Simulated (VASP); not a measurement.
ZrO₂ (fluorite): the PBEsol highest Γ mode (no LO-TO splitting) against the volume, with the cell scaled uniformly; PBEsol's own equilibrium is at 10.843 Å³/atom. VASP (PAW), 520 eV cut-off, 9×9×9 Γ-centred mesh, Gaussian smearing of 0.010 eV, potentials Zr_sv O.  Fit ln ω as a straight line in ln V.

```tsv
V (Å³/atom)	ln(ω/cm⁻¹)
9.542	6.5269
9.867	6.4791
10.193	6.4317
10.518	6.3840
10.843	6.3378
11.169	6.2928
```

Question: Fit the rows as the text says and predict the value at 11.494.

Answer: The slope is -1.49, a mode Grüneisen parameter of 1.49. The line misses the rows by up to 0.0016 and gives 6.2511 at 11.494. The run gave 6.2481, -0.0030 from the line.

Left out are failed runs and those whose mesh is unfit for this quantity.

The compound is ZrO2 in the fluorite structure, the high-temperature cubic form, which is unstable at 0 K; the monoclinic form is the stable one.
